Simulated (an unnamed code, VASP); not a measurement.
## Cross-check of GaHNCl (H-GaN-Cl chair, 3 layers, AB) between VASP and the unnamed code

Wanted: the spread between two codes on one cell, functional and k mesh. The cell is taken from a series of runs on this material, whose earlier steps may have relaxed or scaled it; both programs get it as it stands.

Main program and level: unnamed code; plane waves, with VASP 6.6.1 beside it; single point at LDA.

### 1. The structure

The cell holds 12 atoms: 3 Cl, 3 N, 3 Ga and 3 H. Its edges and angles: a = 3.184 Å, b = 3.185 Å, c = 65.210 Å, α = 90.0°, β = 90.0°, γ = 120.0°. Vacuum lies along c.

### 2. The unnamed code: relaxation, LDA

The unnamed code runs on its default PAW (the set named soft_2) files.

This run makes the geometry at which the two programs are then compared.

File input.yaml:

```yaml
crystal:
  lattice:
    - [3.1845, 0.0, 0.0]
    - [-1.59225, 2.7578578984, 0.0]
    - [0.0, 0.0, 65.2099999973]
  atoms:
    - { symbol: Cl, position: [0.6666666667, 0.3333333333, 0.368808465] }
    - { symbol: "N", position: [0.6666666667, 0.3333333333, 0.3953381383] }
    - { symbol: Ga, position: [0.3333333333, 0.6666666667, 0.4052037009] }
    - { symbol: H, position: [0.3333333333, 0.6666666667, 0.42866636] }
    - { symbol: Cl, position: [0.0, 0.0, 0.4700710525] }
    - { symbol: "N", position: [0.0, 0.0, 0.4966007259] }
    - { symbol: Ga, position: [0.6666666667, 0.3333333333, 0.5064662884] }
    - { symbol: H, position: [0.6666666667, 0.3333333333, 0.5299289475] }
    - { symbol: Cl, position: [0.6666666667, 0.3333333333, 0.57133364] }
    - { symbol: "N", position: [0.6666666667, 0.3333333333, 0.5978633134] }
    - { symbol: Ga, position: [0.3333333333, 0.6666666667, 0.6077288759] }
    - { symbol: H, position: [0.3333333333, 0.6666666667, 0.631191535] }
  periodic: [true, true, false]
kpoints:
  mp_grid: { grid: [10, 10, 1] }
hamiltonian:
  xc: lda
scf:
  occupations: { method: fermi_dirac, width: 0.05 }
  convergence: { dr2_threshold: 1.0e-09 }
relax:
  f_tol: 0.015
  max_steps: 90
  cell: {}
output:
  write_potential: true
  write_density: true
  volumetric_format: npy
```

Started as:

```bash
$ dft run input.yaml --threads 2 --pin off --max-ram 3072MiB --backend cpu --events-out ev --progress --plain --runs-dir out
```

Numbers of over 12 decimals in the logs are rounded to 6 here.

Output:

```text
Warning: relax.cell: scf.convergence.dr2_threshold = 1e-9 eV is looser than the 1.632759469e-10 eV advised for a relaxation that steers and ends on the stress (1e-10 eV for each atom of the cell: 12, times the square of relax.cell.stress_2d_tol = 0.05 N/m over 27.1 Å (the atoms' height at the walk's start and 5 Å past either face), 1.844e-2 GPa, over a crystal's default 0.05). What an SCF threshold leaves in a stress goes as its square root, and in the free energy as the threshold itself, and one threshold admits the most on a small cell: [figures from the program's tests cut] Set scf.convergence.dr2_threshold to 1.632759469e-10 eV or tighter. [rest of the remark cut]
Engine: dft, aarch64-unknown-linux-gnu
Pseudopotentials: kind: paw
Pseudopotential: Cl, paw, valence charge 7, recommended cutoff 420 eV (normal), Cl.paw
Pseudopotential: N, paw, valence charge 5, recommended cutoff 420 eV (normal), N.paw
Pseudopotential: Ga, paw, valence charge 13, recommended cutoff 420 eV (normal), Ga.paw
Pseudopotential: H, paw, valence charge 1, recommended cutoff 420 eV (normal), H.paw
Functional definition: SPW92
  exchange = slater_x
  correlation = pw_c
Crystal: 12 atoms, lattice volume = 572.700 Å³
Basis set: ecut = 420 eV, 11281 PW (Γ)
Bands: 51, of which v1, the nominal top of the filled ones, is band 39 counted from 1 (38 counted from 0)
Symmetry: 6 space group operations
Space group: P3m1 (ITA 156), of the structure as read, at distance tolerance 8.3e-5 Å
k-points: 14 of 100 (time reversal used)
Non-local potential: Cl, projectors of the file, l = 0: 2, l = 1: 2, l = 2: 2
Non-local potential: N, projectors of the file, l = 0: 2, l = 1: 2, l = 2: 1
Non-local potential: Ga, projectors of the file, l = 0: 2, l = 1: 2, l = 2: 3, l = 3: 1
Non-local potential: H, projectors of the file, l = 0: 2, l = 1: 1
PAW form: soft (Blöchl's): semilocal exchange-correlation on the pseudo side does not see the compensation charge
PAW frozen core: Cl, regenerated for the run's functional, and the local potential with it (the file was generated under x = pbe(κ = 0.804, μ = 0.219515), c = pbe(β = 0.066725))
PAW frozen core: N, regenerated for the run's functional, and the local potential with it (the file was generated under x = pbe(κ = 0.804, μ = 0.219515), c = pbe(β = 0.066725))
PAW frozen core: Ga, regenerated for the run's functional, and the local potential with it (the file was generated under x = pbe(κ = 0.804, μ = 0.219515), c = pbe(β = 0.066725))
PAW one-centre angular grid: Cl, 110 points (default); XC on 64 Gauss nodes
PAW one-centre angular grid: N, 110 points (default); XC on 64 Gauss nodes
PAW one-centre angular grid: Ga, 590 points (default); XC on 64 Gauss nodes
PAW one-centre angular grid: H, 110 points (default); XC on 64 Gauss nodes
Initial density: superposition of atomic densities (neutral atoms: chi_scale 0, normalization atom), corrected by the library's trained network
Initial wavefunctions: pseudopotential atomic-orbital guess
Functional: x = slater, c = lda
SCF iter   1: F=—  HF=-15420.498320 eV  |F-HF|=—  |Δ(HF+E_count)|=         —  Δρ=5.58e-3  dr2=3.49e-1  ethr=1.77e-3  ⟨swp⟩=11.3  Hψ=4559  notcnv=0  defer=37
preconditioner: auto → Resta (q_TF=auto, 1.957 Å⁻¹)  ε∞=1.8  [insulator: Δε(μ)=0.834 eV  Ē_g=14.975 eV  σ=0.050 eV  W_gap=1.00  n_scr=40 (ndim 8)  ℏωp=13.7 eV  f_vac=0.696  D(μ)=0.00/eV (n_scr^D=0)  ε∞_Penn≈1.8  vacuum switching on, ρ_ref=1.6e-2 e/Å³]
SCF iter   2: F=—  HF=-15420.436349 eV  |F-HF|=—  |Δ(HF+E_count)|=   6.20e-2  Δρ=3.47e-3  dr2=1.04e0  ethr=4.47e-4  ⟨swp⟩=3.5  Hψ=1164  notcnv=0  defer=89  recentre
preconditioner: auto → LDOS  [metal: Δε(μ)=0.029 eV  Ē_g=14.805 eV  σ=0.050 eV  W_gap=0.14  n_scr=40 (ndim 8)  ℏωp=13.7 eV  f_vac=0.696  D(μ)=1.30/eV (n_scr^D=12)  β→1.0]
SCF iter   3: F=—  HF=-15420.438207 eV  |F-HF|=—  |Δ(HF+E_count)|=   1.86e-3  Δρ=3.07e-3  dr2=1.45e-1  ethr=4.47e-4  ⟨swp⟩=2.9  Hψ=1051  notcnv=0  defer=62
SCF iter   4: F=—  HF=-15420.409329 eV  |F-HF|=—  |Δ(HF+E_count)|=   2.89e-2  Δρ=1.02e-3  dr2=2.78e-2  ethr=1.86e-4  ⟨swp⟩=3.2  Hψ=1190  notcnv=0  defer=71
SCF iter   5: F=—  HF=-15420.405734 eV  |F-HF|=—  |Δ(HF+E_count)|=   3.59e-3  Δρ=4.07e-4  dr2=1.64e-2  ethr=3.56e-5  ⟨swp⟩=3.0  Hψ=1114  notcnv=0  defer=71
[...]
SCF iter   4: F=—  HF=-15420.630979 eV  |F-HF|=—  |Δ(HF+E_count)|=   1.09e-5  Δρ=6.09e-7  dr2=3.70e-9  ethr=4.44e-11  ⟨swp⟩=3.6  Hψ=1462  notcnv=0  defer=1
SCF iter   5: F=-15420.630980 eV  HF=-15420.630980 eV  |F-HF|=3.87e-7  |Δ(HF+E_count)|=   1.37e-6  Δρ=2.26e-7  dr2=7.59e-10  ethr=1.28e-12  ⟨swp⟩=20.0  Hψ=6810  notcnv=0
SCF 11 converged in 5 iterations: F = -15420.630980 eV  dr2 = 7.59e-10
relax step  11: F+E_penalty+E_count = -15420.63098036 eV  Δ(F+E_penalty+E_count) = -2.624e-4 eV  max|allowed force component| = 9.085e-4 eV/Å  Δτ_max = 0.0000 Å  P = +0.003 N/m  Ω = 583.109 Å³  fix = [c, alpha, beta]  reactions: c +0.000 N/m  stress off target by 2.77e-3 N/m on what of the cell is left free  SCF on the basis re-selected at this cell (its energy is not comparable with the rows above)  (5 SCF iters)
basis re-selected at this cell: Δ(F+E_penalty+E_count) = -2.624e-4 eV, ΔP = +0.002 N/m vs the last step (what re-selecting the basis moved, of the pressure what is left beyond the Pulay correction that the steps carried, after the strain that the cell walked since its last selection, with what the two solves' SCF thresholds leave and, on support functions, any second-order correction that the steps lacked; it is no m [...]
WARN: The output density's exchange-correlation potential varies sharply where the density is thin. Do not read a vacuum level from v_tot or v_xc, or from such a field of the output density. On a cell that repeats whose density bears no net charge and no dipole along the vacuum's axis use v_es (v_loc + v_h of the components); under efield.dipole_correction with no amplitude use v_es + v_field, which holds any externa [...]
SCF converged after 5 iterations
Free energy (F): -15420.630980 eV
Harris-Foulkes:  -15420.630980 eV  (|F-HF|=3.87e-7)
Internal energy: -15420.630448 eV  (E = F + TS)
E sigma→0 (E₀):  -15420.630714 eV
Entropy (-TS):   -0.000532 eV (-0.044 meV/atom)
Fermi energy:    -4.789282 eV
--- Per-component energies (eV) ---
  E_band       = -1202.194805
  E_kinetic    = 1258.899554
  E_local      = -651284.035558  (includes V_loc(G=0)·N_el)
  E_nonlocal   = 1523.160686
  E_hartree    = 324701.470814
  E_xc         = -724.180403
  E_vxc        = -796.570787  (∫ρ·V_xc dr)
  E_paw        = -7974.232633  (= ΣΔE_a)
  E_vpaw       = -1306.574895  (= ΣTr[D̂ρ^β])
  E_aug_tail   = -0.003251  (compensation charges beyond the density's cutoff)
  E_ewald      = 317072.293295
  E_core_change = 5.997047  (= ΣΔE_core)
  E_smearing   = -0.000532  (= −TS)
  E_closure    = -0.000000  (closes the sum)
  Σ components = -15420.630980   (vs F -15420.630980, Δ=0.00e0)
--- Forces (eV/Å), atoms counted from 1 ---
  atom   1  Cl    -0.00000000     0.00000000     0.00058480
  atom   2  N      0.00000000     0.00000000     0.00016007
  atom   3  Ga     0.00000000     0.00000000     0.00045092
  atom   4  H      0.00000000     0.00000000     0.00025762
  atom   5  Cl     0.00000000     0.00000000    -0.00026306
  atom   6  N      0.00000000    -0.00000000    -0.00092940
  atom   7  Ga     0.00000000     0.00000000    -0.00076336
  atom   8  H     -0.00000000     0.00000000    -0.00053707
  atom   9  Cl     0.00000000     0.00000000     0.00057114
  atom  10  N      0.00000000     0.00000000    -0.00029416
  atom  11  Ga     0.00000000     0.00000000     0.00055816
  atom  12  H      0.00000000     0.00000000    -0.00004605
  max |Σ_I F_I| component: 2.50e-4 eV/Å
--- 2D stress c σ (N/m, compression-positive) ---
        0.002772      -0.000000       0.000000
       -0.000000       0.002772       0.000000
        0.000000       0.000000       0.000000
  P = ½ c Tr σ = 0.0028 N/m
--- Band table (eV; the first three rows and the last of 14) ---
  k-point 0: bands = [... 35 lower, -5.9017, -5.9017, -4.9847, -4.9847, -4.6464, -4.0408, -3.0671, -3.0400, ... 8 higher]
  k-point 1: bands = [... 35 lower, -6.1375, -6.0024, -5.4099, -5.0854, -4.3700, -3.7257, -2.7623, -2.6257, ... 8 higher]
  k-point 2: bands = [... 35 lower, -6.3850, -6.3224, -6.2522, -5.3349, -3.9684, -3.4047, -2.3751, -1.8982, ... 8 higher]
  k-point 13: bands = [... 35 lower, -7.6577, -7.5238, -7.4793, -6.5969, -3.4169, -3.1995, -2.2933, -1.1369, ... 8 higher]
  the weakly bound empty levels are not read free of the cell's end (no_gap_told)
--- Relaxed structure (9 steps of the walk, 8 accepted, 2 SCFs on fresh bases) ---
  F+E_penalty+E_count = -15420.63098036 eV   max|allowed force component| = 9.085e-4 eV/Å   (the final SCF, on the basis selected at the relaxed cell)
  cell:  # Å, volume = 583.1087 Å³
    - [3.213308, 2.132204928108499e-18, 0]
    - [-1.606654, 2.782806, 0]
    - [0, 0, 65.2099999973]
  atoms:
    - { symbol: Cl, position: [0.666667, 0.333333, 0.376868] }
    - { symbol: N, position: [0.666667, 0.333333, 0.403884] }
    - { symbol: Ga, position: [0.333333, 0.666667, 0.414297] }
    - { symbol: H, position: [0.333333, 0.666667, 0.438157] }
    - { symbol: Cl, position: [-1.9531701358458155e-17, -1.8503717076816675e-17, 0.468527] }
    - { symbol: N, position: [-1.9531701358458146e-17, -1.850371707681667e-17, 0.495643] }
    - { symbol: Ga, position: [0.666667, 0.333333, 0.506003] }
    - { symbol: H, position: [0.666667, 0.333333, 0.529856] }
    - { symbol: Cl, position: [0.666667, 0.333333, 0.562448] }
    - { symbol: N, position: [0.666667, 0.333333, 0.589725] }
    - { symbol: Ga, position: [0.333333, 0.666667, 0.600041] }
    - { symbol: H, position: [0.333333, 0.666667, 0.623752] }
```

Run time: 9 min. Hardware: 2 threads of Arm Neoverse N1, shared host; peak memory 0.86 GiB.

(Continued in part 2 of 2.)

[Lines on the potential files, build, host, timing and source positions are cut from VASP's logs without a mark.]

[Logs are printed without paths, hosts, clocks, repeated set-up lines and the standing remarks that a program may print on its own settings, such as how far it seeks lower states.]

[Hosts, paths, dates, database ids (printed as entryN), source tags and the programs' standing remarks are cut or masked in the printed files.]
